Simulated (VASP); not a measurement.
OSZICAR of a VASP run on CsCl (space group Pm-3m):

File OSZICAR:
```
...
 Linear response to external field (no local field effect), progress :
  Direction:   1
       N       E                     dE             d eps       ncg     rms          rms(c)
RMM:   1    -0.330283790076E+00   -0.33028E+00   -0.84437E-01   960   0.322E+00
RMM:   2    -0.330856357464E+00   -0.57257E-03   -0.59579E-03   848   0.477E-01
RMM:   3    -0.330895829154E+00   -0.39472E-04   -0.83004E-05   838   0.489E-02
RMM:   4    -0.330896846669E+00   -0.10175E-05   -0.27001E-06   861   0.747E-03
RMM:   5    -0.330896883618E+00   -0.36949E-07   -0.14274E-07   825   0.127E-03
RMM:   6    -0.330896885106E+00   -0.14890E-08   -0.52364E-08   684   0.300E-04
 Linear response to external field (no local field effect), progress :
  Direction:   2
       N       E                     dE             d eps       ncg     rms          rms(c)
RMM:   1    -0.401788451756E+00   -0.40179E+00   -0.10867E+00   947   0.345E+00
RMM:   2    -0.402065464893E+00   -0.27701E-03   -0.76995E-03   859   0.541E-01
RMM:   3    -0.402113789949E+00   -0.48325E-04   -0.10900E-04   847   0.559E-02
RMM:   4    -0.402115146884E+00   -0.13569E-05   -0.36379E-06   885   0.884E-03
RMM:   5    -0.402115198337E+00   -0.51453E-07   -0.15088E-07   852   0.151E-03
RMM:   6    -0.402115200329E+00   -0.19915E-08   -0.37501E-08   732   0.349E-04
 Linear response to external field (no local field effect), progress :
  Direction:   3
       N       E                     dE             d eps       ncg     rms          rms(c)
RMM:   1    -0.537417477629E+00   -0.53742E+00   -0.16269E+00   907   0.380E+00
RMM:   2    -0.538702902606E+00   -0.12854E-02   -0.94522E-03   838   0.549E-01
RMM:   3    -0.538772960804E+00   -0.70058E-04   -0.14019E-04   834   0.589E-02
RMM:   4    -0.538774809052E+00   -0.18482E-05   -0.39901E-06   853   0.930E-03
RMM:   5    -0.538774858364E+00   -0.49312E-07   -0.19671E-07   824   0.155E-03
RMM:   6    -0.538774859900E+00   -0.15360E-08   -0.74058E-08   673   0.338E-04
 Linear response to external field, progress :
  Direction:   1
       N       E                     dE             d eps       ncg     rms          rms(c)
RMM:   1    -0.423158921284E+00   -0.42316E+00   -0.11860E+00  1876   0.349E+00
RMM:   2    -0.423873692687E+00   -0.71477E-03   -0.76793E-03  1687   0.520E-01    0.131E+00
RMM:   3    -0.381439442635E+00    0.42434E-01   -0.76556E-02  1611   0.148E+00    0.640E-01
RMM:   4    -0.393625002315E+00   -0.12186E-01   -0.42807E-02  1642   0.113E+00    0.211E-01
RMM:   5    -0.408637905994E+00   -0.15013E-01   -0.14272E-03  1661   0.326E-01    0.267E-02
RMM:   6    -0.408721488510E+00   -0.83583E-04   -0.78053E-05  1707   0.472E-02    0.122E-02
RMM:   7    -0.409482946045E+00   -0.76146E-03   -0.16533E-05  1680   0.277E-02    0.409E-03
RMM:   8    -0.409604059174E+00   -0.12111E-03   -0.95608E-06  1661   0.146E-02    0.494E-03
RMM:   9    -0.409657323383E+00   -0.53264E-04   -0.28828E-06  1691   0.860E-03    0.351E-04
RMM:  10    -0.409665021723E+00   -0.76983E-05   -0.18596E-07  1760   0.242E-03    0.509E-04
RMM:  11    -0.409664580934E+00    0.44079E-06    0.17032E-08  1673   0.834E-04    0.140E-04
RMM:  12    -0.409661477824E+00    0.31031E-05    0.58008E-07  1526   0.286E-04    0.737E-05
RMM:  13    -0.409661548209E+00   -0.70385E-07    0.31424E-07  1405   0.192E-04    0.580E-06
 Linear response to external field, progress :
  Direction:   2
       N       E                     dE             d eps       ncg     rms          rms(c)
RMM:   1    -0.423168108180E+00   -0.42317E+00   -0.11861E+00  1873   0.349E+00
RMM:   2    -0.423875135239E+00   -0.70703E-03   -0.76848E-03  1684   0.521E-01    0.131E+00
RMM:   3    -0.381443115843E+00    0.42432E-01   -0.76486E-02  1610   0.148E+00    0.640E-01
RMM:   4    -0.393630112404E+00   -0.12187E-01   -0.42833E-02  1641   0.113E+00    0.211E-01
RMM:   5    -0.408644345123E+00   -0.15014E-01   -0.14325E-03  1662   0.327E-01    0.268E-02
RMM:   6    -0.408723300289E+00   -0.78955E-04   -0.78564E-05  1709   0.473E-02    0.123E-02
RMM:   7    -0.409483107133E+00   -0.75981E-03   -0.16786E-05  1677   0.278E-02    0.412E-03
RMM:   8    -0.409603111688E+00   -0.12000E-03   -0.98153E-06  1664   0.147E-02    0.498E-03
RMM:   9    -0.409657324505E+00   -0.54213E-04   -0.29599E-06  1696   0.864E-03    0.353E-04
RMM:  10    -0.409665181202E+00   -0.78567E-05   -0.24331E-07  1771   0.243E-03    0.510E-04
RMM:  11    -0.409664818745E+00    0.36246E-06   -0.13728E-07  1685   0.828E-04    0.140E-04
RMM:  12    -0.409661662878E+00    0.31559E-05    0.10603E-07  1524   0.281E-04    0.732E-05
RMM:  13    -0.409661731864E+00   -0.68985E-07    0.42710E-08  1389   0.184E-04    0.705E-06
 Linear response to external field, progress :
  Direction:   3
       N       E                     dE             d eps       ncg     rms          rms(c)
RMM:   1    -0.423162700328E+00   -0.42316E+00   -0.11860E+00  1875   0.349E+00
RMM:   2    -0.423874581389E+00   -0.71188E-03   -0.77323E-03  1687   0.522E-01    0.131E+00
RMM:   3    -0.381438724040E+00    0.42436E-01   -0.76423E-02  1610   0.148E+00    0.640E-01
RMM:   4    -0.393623950203E+00   -0.12185E-01   -0.42742E-02  1639   0.113E+00    0.211E-01
RMM:   5    -0.408644845604E+00   -0.15021E-01   -0.14239E-03  1660   0.327E-01    0.267E-02
RMM:   6    -0.408725457462E+00   -0.80612E-04   -0.77386E-05  1704   0.470E-02    0.122E-02
RMM:   7    -0.409483283120E+00   -0.75783E-03   -0.16442E-05  1680   0.277E-02    0.408E-03
RMM:   8    -0.409603710361E+00   -0.12043E-03   -0.95171E-06  1665   0.146E-02    0.490E-03
RMM:   9    -0.409656988097E+00   -0.53278E-04   -0.28553E-06  1700   0.852E-03    0.350E-04
RMM:  10    -0.409664770001E+00   -0.77819E-05   -0.20029E-07  1762   0.241E-03    0.511E-04
RMM:  11    -0.409664303688E+00    0.46631E-06   -0.65445E-08  1678   0.845E-04    0.139E-04
RMM:  12    -0.409661194627E+00    0.31091E-05   -0.29410E-08  1528   0.293E-04    0.712E-05
RMM:  13    -0.409661268335E+00   -0.73709E-07    0.95996E-09  1392   0.196E-04    0.629E-06
 Linear response DOF=           2
 Linear response progress:
  Degree of freedom:   1/  2
       N       E                     dE             d eps       ncg     rms          rms(c)
RMM:   1    -0.180779944124E+00   -0.18078E+00    0.94423E-02  1794   0.195E+00
RMM:   2    -0.183055275655E+00   -0.22753E-02   -0.27940E-03  1517   0.363E-01    0.198E-02
RMM:   3    -0.183141850398E+00   -0.86575E-04   -0.57104E-05  1685   0.575E-02    0.898E-03
RMM:   4    -0.183122539347E+00    0.19311E-04   -0.10310E-05  1691   0.215E-02    0.309E-03
RMM:   5    -0.183110604633E+00    0.11935E-04   -0.43252E-07  1736   0.499E-03    0.518E-04
RMM:   6    -0.183106816576E+00    0.37881E-05   -0.28779E-08  1785   0.124E-03    0.251E-04
RMM:   7    -0.183104514564E+00    0.23020E-05   -0.94813E-09  1734   0.531E-04    0.941E-05
RMM:   8    -0.183104341392E+00    0.17317E-06   -0.58323E-09  1810   0.248E-04    0.332E-05
RMM:   9    -0.183103986805E+00    0.35459E-06   -0.68809E-09  1735   0.890E-05    0.113E-05
RMM:  10    -0.183103997432E+00   -0.10628E-07   -0.94496E-09  1846   0.495E-05    0.542E-06
RMM:  11    -0.183104054750E+00   -0.57317E-07   -0.20157E-09  1890   0.453E-05    0.111E-06
RMM:  12    -0.183104042444E+00    0.12306E-07    0.91041E-09  1672   0.384E-05    0.294E-07
RMM:  13    -0.183104041960E+00    0.48421E-09    0.10531E-08  1247   0.366E-05    0.240E-07
 Linear response progress:
  Degree of freedom:   2/  2
       N       E                     dE             d eps       ncg     rms          rms(c)
RMM:   1    -0.196959693528E+00   -0.19696E+00    0.61928E-03  1993   0.259E+00
RMM:   2    -0.196823609238E+00    0.13608E-03   -0.24628E-03  1513   0.277E-01    0.470E-02
RMM:   3    -0.197288821735E+00   -0.46521E-03   -0.12724E-04  1557   0.587E-02    0.257E-02
RMM:   4    -0.197793008684E+00   -0.50419E-03   -0.94143E-05  1544   0.487E-02    0.115E-02
RMM:   5    -0.197726955172E+00    0.66054E-04   -0.63644E-06  1611   0.171E-02    0.206E-03
RMM:   6    -0.197773282050E+00   -0.46327E-04   -0.10523E-06  1620   0.452E-03    0.108E-03
RMM:   7    -0.197760086688E+00    0.13195E-04   -0.75185E-08  1661   0.158E-03    0.343E-04
RMM:   8    -0.197762108898E+00   -0.20222E-05   -0.14768E-08  1653   0.680E-04    0.979E-05
RMM:   9    -0.197763229267E+00   -0.11204E-05   -0.21015E-09  1687   0.215E-04    0.360E-05
RMM:  10    -0.197762544366E+00    0.68490E-06    0.11133E-08  1725   0.888E-05    0.952E-06
RMM:  11    -0.197762525661E+00    0.18704E-07   -0.13711E-07  1774   0.435E-05    0.286E-06
RMM:  12    -0.197762521784E+00    0.38770E-08   -0.14851E-07  1630   0.339E-05    0.594E-07
RMM:  13    -0.197762527469E+00   -0.56845E-08   -0.10470E-07  1304   0.320E-05    0.303E-07
RMM:  14    -0.197762528839E+00   -0.13707E-08   -0.91593E-08  1133   0.317E-05    0.145E-07
 Linear response finished
```

Question: Which electronic solver shows in the log?

Answer: The RMM lines are those of the linear-response solver, and don't mean that ALGO was Fast or VeryFast. The INCAR had ALGO = Normal, which runs the ground state with blocked Davidson; that part of the log is cut here.

Question: Did the linear response converge, and is the last E the crystal's total energy?

Answer: It converged: every field direction and degree of freedom stopped well short of NELM. The E in these lines belongs to the response and isn't the crystal's total energy. The run had EDIFF = 1E-8, NELM = 100 (PBEsol GGA, plane waves, VASP's PBE PAW potentials (set 64)).

The structure comes from a measured CsCl entry (Pm-3m) of the Crystallography Open Database, whose conditions weren't checked. It was relaxed first.
